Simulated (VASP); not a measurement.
```yaml
crystal:
  lattice:
    - [0.00000, 2.73413, 2.72052]
    - [2.73413, 0.00000, 2.72052]
    - [2.73413, 2.73413, 0.00000]
  atoms:
    - { symbol: Zn, position: [0.00000, 0.00000, 0.00000] }
    - { symbol: S, position: [0.25000, 0.25000, 0.25000] }
```

These are PBE GGA, VASP's PBE PAW potentials (set 64) (plane waves; VASP 6.6.1) values and carry that method's errors. Numerical set-up: 480 eV cut-off, 8×8×8 Γ-centred mesh, Gaussian smearing of 0.050 eV, potentials Zn S.

Problem. Predict the energy per atom (σ→0), band gap (on the k-mesh) with the smallest direct gap where there is one.

Solution. 
```json
{
 "band gap (on the k-mesh)": "1.97 eV",
 "smallest direct gap (on the k-mesh)": "1.97 eV",
 "energy per atom (σ→0)": "-3.426 eV/atom"
}
```

Only differences to runs with the same potentials and settings are physical.

The compound is ZnS in the zinc blende structure. This cell was strained or had an atom moved on purpose.
